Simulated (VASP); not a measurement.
Level of theory: PBE GGA, VASP's PBE PAW potentials (set 64) (plane waves; VASP 6.6.1).

VASP input:

**POSCAR**
```
TiTe2
1
    3.8996350000     0.0000000000     0.0000000000
   -1.9498180000     3.3771830000     0.0000000000
    0.0000000000     0.0000000000    17.1706300000
Ti Te
1 2
Direct
  0.0132620000   0.0051300000   0.5020430000
  0.3219440000   0.6725410000   0.5944120000
  0.6647950000   0.3223290000   0.4035450000
```

**KPOINTS**
```
Automatic mesh
0
G
9 9 1
0 0 0
```

### INCAR
```
# general
SYSTEM   =  TiTe2
PREC     =  Accurate
ENCUT    =  300
LREAL    =  .FALSE.
LASPH    =  .TRUE.
NBANDS   =  18

# electronic loop
EDIFF    =  1E-6
NELM     =  100
ALGO     =  Normal
LMAXMIX  =  4

# smearing
ISMEAR   =  -1
SIGMA    =  0.1

# functional
GGA      =  PE

# ions
ISIF     =  2

# output
LWAVE    =  .FALSE.
LCHARG   =  .FALSE.
```

**KPOINTS_OPT**
```
k-points along high-symmetry lines
20
Line-mode
Reciprocal
  0.000000   0.000000   0.000000 ! GAMMA
 -0.500000   0.500000   0.000000 ! X

  0.000000   0.000000   0.000000 ! GAMMA
  0.000000   0.500000   0.000000 ! Z

  0.500000   0.000000   0.000000 ! U_2
  0.000000   0.000000   0.000000 ! GAMMA
```

POTCAR, in this order: Ti_sv Te (PBE.64 set). Program: vasp_std.

Output

**OUTCAR**
```
 ion  position               nearest neighbor table
   1  0.013  0.005  0.502-   2 2.68   2 2.76   3 2.78   3 2.81   2 2.82   3 2.86
   2  0.322  0.673  0.594-   1 2.68   1 2.76   1 2.82
   3  0.665  0.322  0.404-   1 2.78   1 2.81   1 2.86
  LATTYP: Found a hexagonal cell.
 ALAT       =     3.8996350000
 C/A-ratio  =     4.4031377296
 Subroutine PRICEL returns:
 Original cell was already a primitive cell.
 Subroutine GETGRP returns: Found  1 space group operations
The static configuration has the point symmetry C_1 .
The dynamic configuration has the point symmetry C_1 .
 Subroutine INISYM returns: Found  1 space group operations
 Subroutine IBZKPT returns following result:
 Found     41 irreducible k-points:

 Following reciprocal coordinates:
            Coordinates               Weight
  0.000000  0.000000  0.000000      1.000000
  0.111111 -0.000000  0.000000      2.000000
  0.000000  0.111111  0.000000      2.000000
 -0.111111  0.111111  0.000000      2.000000
  0.222222 -0.000000  0.000000      2.000000
  0.000000  0.222222  0.000000      2.000000
 -0.222222  0.222222  0.000000      2.000000
  0.333333  0.000000  0.000000      2.000000
  0.000000  0.333333  0.000000      2.000000
 -0.333333  0.333333  0.000000      2.000000
  0.444444 -0.000000  0.000000      2.000000
  0.000000  0.444444  0.000000      2.000000
 -0.444444  0.444444  0.000000      2.000000
  0.111111  0.111111  0.000000      2.000000
 -0.111111  0.222222  0.000000      2.000000
 -0.222222  0.111111  0.000000      2.000000
  0.222222  0.111111  0.000000      2.000000
 -0.111111  0.333333  0.000000      2.000000
 -0.333333  0.222222  0.000000      2.000000
 -0.222222  0.333333  0.000000      2.000000
  0.111111  0.222222  0.000000      2.000000
  0.333333 -0.111111  0.000000      2.000000
  0.333333  0.111111  0.000000      2.000000
 -0.111111  0.444444  0.000000      2.000000
 -0.444444  0.333333  0.000000      2.000000
 -0.333333  0.444444  0.000000      2.000000
  0.111111  0.333333  0.000000      2.000000
  0.444444 -0.111111  0.000000      2.000000
  0.444444  0.111111  0.000000      2.000000
 -0.111111 -0.444444  0.000000      2.000000
  0.444444  0.444444  0.000000      2.000000
  0.222222  0.222222  0.000000      2.000000
 -0.222222  0.444444  0.000000      2.000000
 -0.444444  0.222222  0.000000      2.000000
  0.333333  0.222222  0.000000      2.000000
 -0.222222 -0.444444  0.000000      2.000000
  0.444444  0.333333  0.000000      2.000000
 -0.333333 -0.444444  0.000000      2.000000
  0.222222  0.333333  0.000000      2.000000
 -0.444444 -0.222222  0.000000      2.000000
   k-points           NKPTS =     41   k-points in BZ     NKDIM =     41   number of bands    NBANDS=     18
   number of dos      NEDOS =    301   number of ions     NIONS =      3
   total plane-waves  NPLWV =  56448
   dimension x,y,z NGX =    24 NGY =   24 NGZ =   98
   dimension x,y,z NGXF=    48 NGYF=   48 NGZF=  196
   ions per type =               1   2
   PREC   = accura    normal or accurate (medium, high low for compatibility)
   ISTART =      0    job   : 0-new  1-cont  2-samecut
   ICHARG =      2    charge: 1-file 2-atom 10-const
   ISPIN  =      1    spin polarized calculation?
   LNONCOLLINEAR =      F non collinear calculations
   LSORBIT =      F    spin-orbit coupling
   INIWAV =      1    electr: 0-lowe 1-rand  2-diag
   ENCUT  =  300.0 eV  22.05 Ry    4.70 a.u.   5.51  5.51 24.25*2*pi/ulx,y,z
   NELM   =    100;   NELMIN=  2; NELMDL= -5     # of ELM steps
   EDIFF  = 0.1E-05   stopping-criterion for ELM
   LREAL  =      F    real-space projection
...
```

**OSZICAR**
```
       N       E                     dE             d eps       ncg     rms          rms(c)
DAV:   1     0.118333899392E+03    0.11833E+03   -0.87573E+03  1804   0.706E+02
DAV:   2    -0.326770093839E+01   -0.12160E+03   -0.11950E+03  1928   0.214E+02
DAV:   3    -0.178585133885E+02   -0.14591E+02   -0.14490E+02  2656   0.621E+01
DAV:   4    -0.186631344341E+02   -0.80462E+00   -0.80236E+00  2026   0.138E+01
DAV:   5    -0.187248029010E+02   -0.61668E-01   -0.61652E-01  2324   0.311E+00    0.118E+01
DAV:   6    -0.188660480833E+02   -0.14125E+00   -0.43631E+01  1762   0.401E+01    0.174E+01
DAV:   7    -0.166234154025E+02    0.22426E+01   -0.46748E+01  1902   0.381E+01    0.674E+00
DAV:   8    -0.162122386576E+02    0.41118E+00   -0.14191E+00  1736   0.798E+00    0.295E+00
DAV:   9    -0.161342123167E+02    0.78026E-01   -0.14039E+00  2066   0.744E+00    0.198E+00
DAV:  10    -0.161224432626E+02    0.11769E-01   -0.66329E-01  1838   0.565E+00    0.118E+00
DAV:  11    -0.161002571590E+02    0.22186E-01   -0.13490E-01  1762   0.260E+00    0.277E-01
DAV:  12    -0.161004492921E+02   -0.19213E-03   -0.40161E-03  1638   0.484E-01    0.205E-01
DAV:  13    -0.161001745604E+02    0.27473E-03   -0.50953E-04  1908   0.108E-01    0.868E-02
DAV:  14    -0.161001364328E+02    0.38128E-04   -0.70762E-05  1898   0.437E-02    0.435E-02
DAV:  15    -0.161001451762E+02   -0.87435E-05   -0.17068E-04  1660   0.774E-02    0.243E-02
DAV:  16    -0.161001859325E+02   -0.40756E-04   -0.31886E-05  1676   0.264E-02    0.315E-02
DAV:  17    -0.161002148300E+02   -0.28898E-04   -0.95110E-06  1806   0.158E-02    0.255E-02
DAV:  18    -0.161002797803E+02   -0.64950E-04   -0.77282E-06  1918   0.146E-02    0.773E-03
DAV:  19    -0.161002987599E+02   -0.18980E-04   -0.75665E-07  1294   0.426E-03    0.520E-03
DAV:  20    -0.161003325560E+02   -0.33796E-04   -0.25090E-06  1494   0.901E-03    0.664E-03
DAV:  21    -0.161003369527E+02   -0.43967E-05   -0.15768E-07  1128   0.248E-03    0.509E-03
DAV:  22    -0.161003403999E+02   -0.34472E-05   -0.30550E-07  1240   0.282E-03    0.158E-03
DAV:  23    -0.161003412504E+02   -0.85051E-06   -0.10490E-07  1014   0.175E-03
   1 F= -.16100341E+02 E0= -.16081131E+02  d E =-.384211E-01
       N       E                     dE             ncg
       N       E                     dE             ncg
```

File OUTCAR:
```
------------------------ aborting loop because EDIFF is reached ----------------------------------------
  FORCE on cell =-STRESS in cart. coord.  units (eV):
  Direction    XX          YY          ZZ          XY          YZ          ZX
  --------------------------------------------------------------------------------------
  Total       -0.8108878     -1.0250097      1.0949438     -0.2638276     -0.4304684      0.6081890
  in kB       -5.7452185     -7.2622931      7.7577833     -1.8692445     -3.0499106      4.3090778
  external PRESSURE =      -1.7499094 kB  Pullay stress =       0.0000000 kB
  volume of cell :      226.13
      direct lattice vectors                 reciprocal lattice vectors
     3.899635000  0.000000000  0.000000000     0.256434256  0.148052424  0.000000000
    -1.949818000  3.377183000  0.000000000     0.000000000  0.296104771  0.000000000
     0.000000000  0.000000000 17.170630000     0.000000000  0.000000000  0.058238981
 POSITION                                       TOTAL-FORCE (eV/Angst)
 -----------------------------------------------------------------------------------
      0.04171      0.01732      8.62039        -0.286634     -0.032984     -0.472780
     -0.05587      2.27129     10.20643         0.333462     -0.114337      0.602577
      1.96397      1.08856      6.92912        -0.046828      0.147321     -0.129798
 -----------------------------------------------------------------------------------
    total drift:                                0.000043      0.000040      0.000459
  FREE ENERGIE OF THE ION-ELECTRON SYSTEM (eV)
  ---------------------------------------------------
  free  energy   TOTEN  =       -16.1003412504 eV

  energy  without entropy=      -16.0619201266  energy(sigma->0) =      -16.08113069
```
(Selected blocks of OUTCAR.)

OUTCAR:
```
 val. band max:       -0.9415943425   @ k =   0.0000   0.1111   0.0000

 cond. band min:      -0.8054969623   @ k =  -0.4444   0.4444   0.0000


 Fermi energy:        -0.8621896332

 k-point     1 :       0.0000    0.0000    0.0000
  band No.  band energies     occupation
      1     -58.4585      2.00000
      2     -34.7288      2.00000
      3     -34.7235      2.00000
      4     -34.6971      2.00000
      5     -12.6333      2.00000
      6     -11.6385      2.00000
      7      -4.7419      2.00000
      8      -2.7178      2.00000
      9      -2.6661      2.00000
     10      -1.7757      1.99978
     11      -0.6103      0.14915
     12      -0.5982      0.13319
     13      -0.1922      0.00246
     14      -0.0479      0.00058
     15       0.0405      0.00024
     16       2.3244      0.00000
     17       2.4451      0.00000
     18       3.4001      0.00000

 k-point     2 :       0.1111   -0.0000    0.0000
  band No.  band energies     occupation
      1     -58.4583      2.00000
      2     -34.7313      2.00000
      3     -34.7253      2.00000
      4     -34.6963      2.00000
      5     -12.5163      2.00000
      6     -11.5753      2.00000
      7      -4.6104      2.00000
      8      -3.0906      2.00000
      9      -2.6840      2.00000
     10      -1.5248      1.99735
     11      -1.3669      1.98723
     12      -0.9729      1.50314
     13      -0.3823      0.01634
     14       0.2154      0.00004
     15       0.2896      0.00002
     16       1.7320      0.00000
     17       2.2701      0.00000
     18       3.6328      0.00000

 k-point     3 :       0.0000    0.1111    0.0000
  band No.  band energies     occupation
      1     -58.4583      2.00000
      2     -34.7320      2.00000
      3     -34.7245      2.00000
      4     -34.6964      2.00000
      5     -12.5164      2.00000
      6     -11.5751      2.00000
      7      -4.6105      2.00000
      8      -3.0952      2.00000
      9      -2.6808      2.00000
...
```

At this cut-off the stress carries a Pulay error, which pulls relaxed volumes low. The cell holds a wide vacuum, so values per volume refer to the whole cell. Unless said otherwise, spin-orbit coupling is left out, though it shifts the bands of the heavy elements here.

The cell is a sheet with vacuum, built from a generated structure whose atoms were displaced at random and not relaxed, hence the large forces and the lack of symmetry. It comes out as a metal: the "val. band max" and "cond. band min" are only the levels next to the Fermi energy on the k-mesh, and no gap lies between them.
